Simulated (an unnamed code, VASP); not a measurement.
**NiS2 in two plane-wave programs**

Aim: how closely do two programs agree when they are given the same cell, functional and k mesh? The cell is taken from a series of runs on this material, whose earlier steps may have relaxed, scaled, displaced or heated it; both programs get it as it stands.

Calculated with the unnamed code; plane waves, with VASP 6.6.1 beside it; PBE.

## Step 1: The starting structure

The cell holds 3 atoms: 1 Ni and 2 S. Cell: a = 3.320 Å, b = 3.320 Å, c = 20.000 Å, α = 90.0°, β = 90.0°, γ = 120.0°. Vacuum lies along c.

## Step 2: VASP: single point, PBE

With cell and atoms fixed, the geometry can't cause a difference; cores, projectors, grids and the points listed under the comparison can.

Lines of VASP's logs that name or quote its potential files are left out.

INCAR reads:

```
SYSTEM = NiS2
PREC = Accurate
ENCUT = 520
EDIFF = 1E-06
NELM = 120
ISMEAR = 0
SIGMA = 0.1
LREAL = .FALSE.
ALGO = Normal
GGA = PE
NBANDS = 17
LASPH = .TRUE.
LORBIT = 11
LWAVE = .FALSE.
LCHARG = .FALSE.
ISIF = 2
LDIPOL = .TRUE.
IDIPOL = 3
DIPOL = 0.5 0.5 0.5
LVHAR = .TRUE.
GGA_COMPAT = .FALSE.
NELMDL = -8
```

POSCAR reads:

```
NiS2
1.0
    3.3200000000      0.0000000000      0.0000000000
   -1.6600000000      2.8752000000      0.0000000000
    0.0000000000      0.0000000000     20.0000000000
Ni S
1 2
Direct
    0.3333330000      0.6666670000      0.5000000000
    0.6666663333      0.3333336667      0.5775000000
    0.6666663333      0.3333336667      0.4225000000
```

KPOINTS reads:

```
Automatic mesh
0
Gamma
6 6 1
0 0 0
```

PAW data sets: Ni and S (PBE family, release 64).

The run is started by

```sh
$ mpirun -np 1 vasp_std
```

Numbers of over 12 decimals in the logs are rounded to 6 here.

What it wrote:

```text
[banner, memory and clock lines left out]
running    1 mpi-ranks, on    1 nodes
 distrk:  each k-point on    1 cores,    1 groups
 distr:  one band on    1 cores,    1 groups

 POSCAR found type information on POSCAR NiS
 POSCAR found :  2 types and       3 ions
 LDA part: xc-table for (Slater+PW92), standard interpolation
 POSCAR, INCAR and KPOINTS ok, starting setup
 FFT: planning ... GRIDC
 FFT: planning ... GRID_SOFT
 FFT: planning ... GRID
 WAVECAR not read
 entering main loop
       N       E                     dE             d eps       ncg     rms          rms(c)
DAV:   1     0.146926898931E+03    0.14693E+03   -0.80795E+03   238   0.100E+03
DAV:   2     0.435384082744E+01   -0.14257E+03   -0.13699E+03   282   0.222E+02
DAV:   3    -0.151940885752E+02   -0.19548E+02   -0.18710E+02   299   0.822E+01
DAV:   4    -0.158887697957E+02   -0.69468E+00   -0.68982E+00   295   0.192E+01
DAV:   5    -0.159075004220E+02   -0.18731E-01   -0.18721E-01   320   0.303E+00
DAV:   6    -0.159079993346E+02   -0.49891E-03   -0.49887E-03   355   0.425E-01
DAV:   7    -0.159080070941E+02   -0.77595E-05   -0.77595E-05   339   0.486E-02
DAV:   8    -0.159080071773E+02   -0.83216E-07   -0.83307E-07   306   0.498E-03    0.194E+01
DAV:   9    -0.311387149711E+02   -0.15231E+02   -0.69945E+01   256   0.190E+02    0.426E+01
DAV:  10    -0.195208100098E+02    0.11618E+02   -0.12403E+01   291   0.754E+01    0.220E+01
DAV:  11    -0.128748164400E+02    0.66460E+01   -0.14257E+01   293   0.827E+01    0.529E+00
DAV:  12    -0.129281724286E+02   -0.53356E-01   -0.23266E+00   285   0.205E+01    0.229E+00
DAV:  13    -0.129116519170E+02    0.16521E-01   -0.14076E-01   360   0.416E+00    0.125E+00
DAV:  14    -0.129091321551E+02    0.25198E-02   -0.70437E-03   321   0.716E-01    0.984E-01
[...]
DAV:  20    -0.129024329487E+02   -0.74277E-04   -0.43071E-05   251   0.727E-02    0.405E-02
DAV:  21    -0.129024621870E+02   -0.29238E-04   -0.16427E-05   324   0.650E-02    0.107E-02
DAV:  22    -0.129024962957E+02   -0.34109E-04   -0.61479E-06   332   0.227E-02    0.387E-03
DAV:  23    -0.129025124511E+02   -0.16155E-04   -0.30538E-06   292   0.150E-02    0.352E-03
DAV:  24    -0.129025184799E+02   -0.60288E-05   -0.64573E-07   228   0.607E-03    0.320E-03
DAV:  25    -0.129025201178E+02   -0.16379E-05   -0.13175E-07   249   0.468E-03    0.102E-03
DAV:  26    -0.129025223351E+02   -0.22173E-05   -0.20925E-07   228   0.235E-03    0.301E-04
DAV:  27    -0.129025232925E+02   -0.95737E-06   -0.29799E-08   207   0.157E-03
   1 F= -.12902523E+02 E0= -.12892403E+02  d E =-.202408E-01
```

Parts of OUTCAR (step 2):

```text
ion  position               nearest neighbor table
   1  0.333  0.667  0.500-   2 2.47   3 2.47   2 2.47   3 2.47   2 2.47   3 2.47
   2  0.667  0.333  0.578-   1 2.47   1 2.47   1 2.47
   3  0.667  0.333  0.422-   1 2.47   1 2.47   1 2.47

  LATTYP: Found a hexagonal cell.
 ALAT       =     3.3200000000
 C/A-ratio  =     6.0240963855

 Subroutine GETGRP returns: Found 12 space group operations
 (whereof 12 operations were pure point group operations)

The static configuration has the point symmetry D_3h.

 Found      7 irreducible k-points:

   k-points           NKPTS =      7   k-points in BZ     NKDIM =      7   number of bands    NBANDS=     17

   dimension x,y,z NGX =    28 NGY =   28 NGZ =  150
   dimension x,y,z NGXF=    56 NGYF=   56 NGZF=  300

   ENCUT  =  520.0 eV  38.22 Ry    6.18 a.u.   6.17  6.17 37.19*2*pi/ulx,y,z

   NELECT =      22.0000    total number of electrons

 k-points in reciprocal lattice and weights: Automatic mesh
   0.00000000  0.00000000  0.00000000       0.028
   0.16666667  0.00000000  0.00000000       0.167
   0.33333333  0.00000000  0.00000000       0.167
   0.50000000  0.00000000  0.00000000       0.083
   0.16666667  0.16666667  0.00000000       0.167
   0.33333333  0.16666667  0.00000000       0.333
   0.33333333  0.33333333  0.00000000       0.056

 dipolmoment           0.000000      0.000000      0.000000 electrons x Angstroem

 average (electrostatic) potential at core
       1 -94.2385       2 -94.5721       3 -94.5721

 E-fermi :  -2.7040

 k-point     1 :       0.0000    0.0000    0.0000
  band No.  band energies     occupation
    ...
      5      -4.9696      2.00000
      6      -4.9287      2.00000
      7      -4.9287      2.00000
      8      -4.3837      2.00000
      9      -4.3601      2.00000
     10      -1.7870      0.00000
     11      -1.7870      0.00000
     12      -1.7471      0.00000
     13      -1.7471      0.00000
     14       1.9478      0.00000
    ...

 k-point     2 :       0.1667    0.0000    0.0000
  band No.  band energies     occupation
    ...
      7      -4.8489      2.00000
      8      -4.4458      2.00000
      9      -4.0400      2.00000
     10      -2.7321      1.30838
     11      -2.6716      0.64644
     12      -2.2034      0.00000
     13      -1.7878      0.00000
     14       2.6295      0.00000
     15       3.1754      0.00000
     16       3.5621      0.00000
    ...

 k-point     3 :       0.3333    0.0000    0.0000
  band No.  band energies     occupation
    ...
      7      -4.6027      2.00000
      8      -4.5402      2.00000
      9      -4.5356      2.00000
     10      -3.4101      2.00000
     11      -2.9631      1.99975
     12      -2.4963      0.00331
     13      -1.8593      0.00000
     14       2.5849      0.00000
     15       3.5948      0.00000
     16       4.4203      0.00000
    ...

  Total       -4.2015515     -4.2015388     -6.5216737      0.0000000      0.0000000      0.0000000
  in kB      -35.2601485    -35.2600420    -54.7310157      0.0000000      0.0000000      0.0000000
  external PRESSURE =     -41.7504021 kB  Pullay stress =       0.0000000 kB

  energy-cutoff  :      520.00
  volume of cell :      190.91
      direct lattice vectors                 reciprocal lattice vectors
     3.320000000  0.000000000  0.000000000     0.301204819  0.173900946  0.000000000
    -1.660000000  2.875200000  0.000000000     0.000000000  0.347801892  0.000000000
     0.000000000  0.000000000 20.000000000     0.000000000  0.000000000  0.050000000

 POSITION                                       TOTAL-FORCE (eV/Angst)
 -----------------------------------------------------------------------------------
     -0.00000      1.91680     10.00000        -0.000000      0.000000      0.000000
      1.66000      0.95840     11.55000         0.000000     -0.000000     -2.098699
      1.66000      0.95840      8.45000         0.000000      0.000000      2.098699
 -----------------------------------------------------------------------------------
    total drift:                                0.001821     -0.001122      0.000000

  FREE ENERGIE OF THE ION-ELECTRON SYSTEM (eV)
  ---------------------------------------------------
  free  energy   TOTEN  =       -12.9025232925 eV

  energy  without entropy=      -12.8822824883  energy(sigma->0) =      -12.89240289

 vacuum level on the upper side and lower side of the slab         3.006         3.006

 total charge
# of ion       s       p       d       tot
------------------------------------------
    1        0.362   0.390   8.234   8.986
    2        1.387   2.150   0.000   3.537
    3        1.387   2.150   0.000   3.537
--------------------------------------------------
tot          3.136   4.689   8.234  16.059

[... 3 further parts left out ...]
```

This run has no spin polarisation, so a moment on Ni, if there is one, isn't seen.

## Step 3: unnamed code: single point, PBE

The unnamed code runs on its default PAW (the set named soft_2) files.

The same cell, functional, mesh and smearing now go to the unnamed code, which takes its cutoff from its data sets.

input.yaml reads:

```yaml
crystal:
  lattice:
    - [3.32, 0.0, 0.0]
    - [-1.66, 2.8752, 0.0]
    - [0.0, 0.0, 20.0]
  atoms:
    - { symbol: Ni, position: [0.333333, 0.666667, 0.5] }
    - { symbol: S, position: [0.666667, 0.333333, 0.5775] }
    - { symbol: S, position: [0.666667, 0.333333, 0.4225] }
  periodic: [true, true, false]
kpoints:
  mp_grid: { grid: [6, 6, 1] }
hamiltonian:
  xc: pbe
scf:
  occupations: { method: gaussian, width: 0.1 }
output:
  forces: true
  stress: true
  eigenvalues: true
```

The run is started by

```sh
$ dft run input.yaml --threads 4 --pin off --max-ram 14336MiB --backend cpu --events-out ev --progress --plain --runs-dir out
```

What it wrote:

```text
Warning: crystal.periodic: the lattice vector that does not repeat stood 0.000° off the slab's normal, 20.000 Å along it as the deck builds it. The run solves the slab on a vector along the normal, 30.000 Å long, with every atom where it was (on the deck's vector they left 16.90 Å outside them, and the widest stretch free of ions among them is 1.55 Å). A fractional position that the run reports is one of the run's ce [...]
Warning: the atoms were moved onto the symmetric positions of the space group found under crystal.symmetry.tolerance 1.0e-5 (fractional; no operation is sought that the atoms, as they stand in a round, miss by more than twice it, and no atom is moved by as much as it), and the run uses the moved positions. Before a round's move an operation carried an atom to 4.43e-6 Å from where it should land, the largest such dist [...]
crystal.periodic: the lattice vector that does not repeat stood 0.000° off the slab's normal, 20.000 Å along it as the deck builds it. The run solves the slab on a vector along the normal, 30.000 Å long, with every atom where it was (on the deck's vector they left 16.90 Å outside them, and the widest stretch free of ions among them is 1.55 Å). A fractional position that the run reports is one of the run's cell, which [...]
Engine: dft, aarch64-unknown-linux-gnu
Pseudopotentials: kind: paw
Pseudopotential: Ni, paw, valence charge 18, recommended cutoff 420 eV (normal), Ni.paw
Pseudopotential: S, paw, valence charge 6, recommended cutoff 420 eV (normal), S.paw
Functional definition: PBE
  parameter kappa = 0.804
  parameter beta = 0.066725
  exchange = pbe_x(kappa = kappa, mu = beta*pi^2/3)
  correlation = pbe_c(beta = beta)
Crystal: 3 atoms, lattice volume = 286.370 Å³
Basis set: ecut = 420 eV, 5705 PW (Γ), exchange–correlation on 48×48×432 points (8 copies of the dense FFT grid, shifted against one another)
Bands: 19, of which v1, the nominal top of the filled ones, is band 15 counted from 1 (14 counted from 0)
Symmetry: 12 space group operations
Space group: P-6m2 (ITA 187), of the structure as read, at distance tolerance 6.6e-5 Å
k-points: 7 of 36 (time reversal used)
Non-local potential: Ni, projectors of the file, l = 0: 3, l = 1: 2, l = 2: 3, l = 3: 1
Non-local potential: S, projectors of the file, l = 0: 2, l = 1: 2, l = 2: 2
PAW form: soft (Blöchl's): semilocal exchange-correlation on the pseudo side does not see the compensation charge
PAW one-centre angular grid: Ni, 590 points (default); XC on 64 Gauss nodes
PAW one-centre angular grid: S, 110 points (default); XC on 64 Gauss nodes
Initial density: superposition of atomic densities (neutral atoms: chi_scale 0, normalization atom), corrected by the library's trained network
Initial wavefunctions: pseudopotential atomic-orbital guess
Functional: x = pbe(κ = 0.804, μ = 0.219515), c = pbe(β = 0.066725)
SCF iter   1: F=—  HF=-7643.058954 eV  |F-HF|=—  |Δ(HF+E_count)|=         —  Δρ=4.82e-3  dr2=3.01e-2  ethr=1.77e-3  ⟨swp⟩=11.7  Hψ=978  notcnv=0
preconditioner: auto → LDOS  [insulator: Δε(μ)=0.103 eV  Ē_g=7.307 eV  σ=0.100 eV  W_gap=0.53  n_scr=16 (ndim 8)  ℏωp=10.3 eV  f_vac=0.770  D(μ)=3.52/eV (n_scr^D=14)  ε∞_Penn≈3.0  β→1.0]
SCF iter   2: F=—  HF=-7643.054491 eV  |F-HF|=—  |Δ(HF+E_count)|=   4.46e-3  Δρ=1.80e-3  dr2=3.13e-3  ethr=1.00e-4  ⟨swp⟩=3.1  Hψ=380  notcnv=0  defer=2
SCF iter   3: F=—  HF=-7643.054214 eV  |F-HF|=—  |Δ(HF+E_count)|=   2.77e-4  Δρ=1.40e-3  dr2=3.98e-3  ethr=1.04e-5  ⟨swp⟩=2.4  Hψ=261  notcnv=0  defer=2
SCF iter   4: F=—  HF=-7643.054062 eV  |F-HF|=—  |Δ(HF+E_count)|=   1.53e-4  Δρ=9.89e-4  dr2=2.02e-3  ethr=1.04e-5  ⟨swp⟩=1.7  Hψ=143  notcnv=0  defer=2
SCF iter   5: F=—  HF=-7643.053997 eV  |F-HF|=—  |Δ(HF+E_count)|=   6.44e-5  Δρ=4.18e-4  dr2=3.43e-4  ethr=6.74e-6  ⟨swp⟩=1.7  Hψ=171  notcnv=0  defer=2
SCF iter   6: F=—  HF=-7643.054014 eV  |F-HF|=—  |Δ(HF+E_count)|=   1.63e-5  Δρ=3.72e-5  dr2=3.89e-6  ethr=1.14e-6  ⟨swp⟩=2.3  Hψ=205  notcnv=0  defer=2
SCF iter   7: F=—  HF=-7643.054058 eV  |F-HF|=—  |Δ(HF+E_count)|=   4.39e-5  Δρ=3.88e-5  dr2=3.06e-6  ethr=1.30e-8  ⟨swp⟩=3.1  Hψ=285  notcnv=0  defer=2
SCF iter   8: F=-7643.054058 eV  HF=-7643.054057 eV  |F-HF|=2.77e-7  |Δ(HF+E_count)|=   5.90e-8  Δρ=6.84e-6  dr2=7.73e-8  ethr=3.33e-10  ⟨swp⟩=9.7  Hψ=848  notcnv=0
SCF 1 converged in 8 iterations: F = -7643.054058 eV  dr2 = 7.73e-8
  greatest PAW one-centre occupation: 1.001 electrons in one spin orbital (limit 2), on the Ni atom at site 0 (counted from 0), in its partial waves of l = 1
SCF converged after 8 iterations
Free energy (F): -7643.054058 eV
Harris-Foulkes:  -7643.054057 eV  (|F-HF|=2.77e-7)
Internal energy: -7643.034174 eV  (E = F + TS)
E sigma→0 (E₀):  -7643.044116 eV
Entropy (-TS):   -0.019884 eV (-6.628 meV/atom)
Fermi energy:    -5.710355 eV
--- Per-component energies (eV) ---
  E_band       = -852.421667
  E_kinetic    = 482.903873
  E_local      = -58323.098953  (includes V_loc(G=0)·N_el)
  E_nonlocal   = 695.687385
  E_hartree    = 28552.911660
  E_xc         = -272.775337
  E_vxc        = -275.860984  (∫ρ·V_xc dr)
  E_paw        = -2831.578004  (= ΣΔE_a)
  E_vpaw       = -537.870086  (= ΣTr[D̂ρ^β])
  E_aug_tail   = 0.000539  (compensation charges beyond the density's cutoff)
  E_ewald      = 24052.914663
  E_smearing   = -0.019884  (= −TS)
  E_closure    = -0.000000  (closes the sum)
  Σ components = -7643.054058   (vs F -7643.054058, Δ=0.00e0)
--- Forces (eV/Å), atoms counted from 1 ---
  atom   1  Ni     0.00000000     0.00000000     0.00000000
  atom   2  S      0.00000000     0.00000000    -2.10952801
  atom   3  S     -0.00000000     0.00000000     2.10952801
  max |Σ_I F_I| component: 4.44e-16 eV/Å
--- 2D stress c σ (N/m, compression-positive) ---
       -7.035175      -0.000000       0.000000
        0.000000      -7.035175       0.000000
        0.000000       0.000000       0.000000
  P = ½ c Tr σ = -7.0352 N/m
--- Band table (eV; the first three rows and the last of 7) ---
  k-point 0: bands = [... 11 lower, -7.3822, -7.3803, -4.7975, -4.7975, -4.7584, -4.7584, -1.0803, -0.3641]
  k-point 1: bands = [... 11 lower, -7.4446, -7.0611, -5.7391, -5.6785, -5.2150, -4.7956, -0.3879, 0.1227]
  k-point 2: bands = [... 11 lower, -7.5617, -7.5392, -6.4130, -5.9755, -5.5024, -4.8617, -0.4852, 0.5448]
  k-point 6: bands = [... 11 lower, -8.0382, -7.1749, -7.0638, -6.0364, -5.9113, -4.9363, -0.3427, -0.3385]
```

Elapsed: 0.95 s, on 4 threads of Arm Neoverse V2, shared host; peak memory 0.49 GiB.

## Step 4: Differences

Known differences besides the potentials themselves: the unnamed code cuts the interaction across the vacuum, VASP repeats the sheet with a dipole correction (LDIPOL); the data sets hold 30 valence electrons in the unnamed code (on its default PAW (the set named soft_2) files) and 22 in VASP; the cutoff is 420 eV in the unnamed code and 520 eV in VASP. Total energies have different zeros and are not compared.

Forces (eV/Å; atoms numbered as in POSCAR):

```tsv
atom	unnamed code x, y, z	VASP x, y, z
Ni1	0.000, 0.000, 0.000	0.000, 0.000, 0.000
S2	0.000, 0.000, -2.110	0.000, 0.000, -2.099
S3	0.000, 0.000, 2.110	0.000, 0.000, 2.099
```

The forces differ by 5.1 meV/Å r.m.s., which is 0.5 % of the r.m.s. force of 0.989 eV/Å (both taken over all components). Where the cell holds vacuum, a pressure given here is an average over it and none of the material.

## Step 5: Summary of results

| Quantity | Value |
| --- | --- |
| r.m.s. force difference (single point, PBE) | 0.52 % of the r.m.s. force |

The r.m.s. force difference is 0.52 % of the r.m.s. force (single point, PBE), within the 3 % picked in this series as the mark of a large difference. The data sets hold unlike numbers of valence electrons (30 in the unnamed code and 22 in VASP), so part of the differences may come from the potentials. Such differences can come from data sets, numerical settings and the points named under the comparisons, not from the functional's error against experiment.

[Lines on the potential files, build, host, timing and source positions are cut from VASP's logs without a mark.]

[Logs are printed without paths, hosts, clocks, repeated set-up lines and the standing remarks that a program may print on its own settings, such as how far it seeks lower states.]

[Hosts, paths, dates, database ids (printed as entryN), source tags and the programs' standing remarks are cut or masked in the printed files.]

[VASP runs that did not converge can be left out without a line of their own.]
